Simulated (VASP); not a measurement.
Computed with LDA (Ceperley-Alder, Perdew-Zunger), VASP's LDA PAW potentials (set 64) (plane waves; VASP).

Input for VASP

INCAR:
```
LCHARG = .False.
PREC = Accurate
ENCUT = 520
LORBIT = 11   # lm-projected
LWAVE = .False.
NELM = 100   # most electronic steps
SIGMA = 0.05
LMAXMIX = 6   # l cut-off of mixed one-centre charges
ISMEAR = 0
LASPH = .True.
ICHARG = 11   # fixed density
LREAL = .False.
SYSTEM = LaAlO3
EDIFF = 1E-7   # SCF stop (eV)
ALGO = Normal
```

KPOINTS:
```
k-points along high-symmetry lines
15
Line-mode
Reciprocal
  0.000000   0.000000   0.000000 ! GAMMA
  0.000000   0.500000   0.000000 ! X

  0.000000   0.500000   0.000000 ! X
  0.500000   0.500000   0.000000 ! M

  0.500000   0.500000   0.000000 ! M
  0.000000   0.000000   0.000000 ! GAMMA

  0.000000   0.000000   0.000000 ! GAMMA
  0.500000   0.500000   0.500000 ! R

  0.500000   0.500000   0.500000 ! R
  0.000000   0.500000   0.000000 ! X

  0.500000   0.500000   0.500000 ! R
  0.500000   0.500000   0.000000 ! M
```

### POSCAR
```
LaAlO3
1
    3.7415243827     0.0000000000     0.0000000000
    0.0000000000     3.7415243827     0.0000000000
    0.0000000000     0.0000000000     3.7415243827
La Al O
1 1 3
Direct
  0.0000000000   0.0000000000   0.0000000000
  0.5000000000   0.5000000000   0.5000000000
  0.5000000000   0.0000000000   0.5000000000
  0.0000000000   0.5000000000   0.5000000000
  0.5000000000   0.5000000000   0.0000000000
```

POTCAR, in this order: La Al O (LDA.64 set). Program: vasp_std. Read from the step before: CHGCAR.

**Question.** What will the output report for the number of irreducible k-points (NKPTS), largest plane-wave count, number of space-group operations, FFT grid (NGX, NGY, NGZ)?

**Answer.** 
| Quantity | Value |
|---|---|
| number of irreducible k-points (NKPTS) | 90 |
| largest plane-wave count | 1432 |
| number of space-group operations | 48 |
| FFT grid (NGX, NGY, NGZ) | 28 × 28 × 28 |

The compound is LaAlO3 in the cubic perovskite structure, the ideal cubic form; the compound distorts at low or room temperature. It was relaxed first, which changed the volume by -5 %.
